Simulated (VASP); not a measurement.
OSZICAR of a VASP run on BP (zinc blende):

OSZICAR:
```
       N       E                     dE             d eps       ncg     rms          rms(c)
DAV:   1     0.121544072549E+02    0.12154E+02   -0.44673E+03  2736   0.101E+03
DAV:   2    -0.133373742751E+02   -0.25492E+02   -0.24450E+02  4256   0.117E+02
DAV:   3    -0.136266478909E+02   -0.28927E+00   -0.28927E+00  3168   0.163E+01
DAV:   4    -0.136274498677E+02   -0.80198E-03   -0.80198E-03  4512   0.845E-01
DAV:   5    -0.136274502175E+02   -0.34975E-06   -0.34953E-06  3216   0.134E-02    0.714E+00
DAV:   6    -0.130276940313E+02    0.59976E+00   -0.16203E+00  2960   0.696E+00    0.390E+00
DAV:   7    -0.129385193876E+02    0.89175E-01   -0.25439E-01  4200   0.308E+00    0.129E+00
DAV:   8    -0.129304772637E+02    0.80421E-02   -0.28268E-02  2952   0.116E+00    0.213E-01
DAV:   9    -0.129307845489E+02   -0.30729E-03   -0.50623E-04  4096   0.206E-01    0.119E-01
DAV:  10    -0.129309809236E+02   -0.19637E-03   -0.29088E-04  3080   0.135E-01    0.264E-02
DAV:  11    -0.129309915402E+02   -0.10617E-04   -0.13383E-05  4048   0.321E-02    0.313E-02
DAV:  12    -0.129309923535E+02   -0.81326E-06   -0.32759E-06  2920   0.120E-02    0.620E-03
DAV:  13    -0.129309923004E+02    0.53080E-07   -0.78060E-08  2592   0.243E-03
   1 F= -.12930992E+02 E0= -.12930992E+02  d E =-.171615E-15
```

Which electronic solver shows in the log?

It is blocked Davidson (ALGO = Normal, or the opening steps of other solvers). The INCAR had ALGO = Normal.

Can the final energy be trusted as converged?

Self-consistency was reached. It stopped with EDIFF = 1E-7, NELM = 100 (PBE GGA, plane waves, VASP's PBE PAW potentials (set 64)).

The compound is BP in the zinc blende structure. This cell was strained or had an atom moved on purpose.
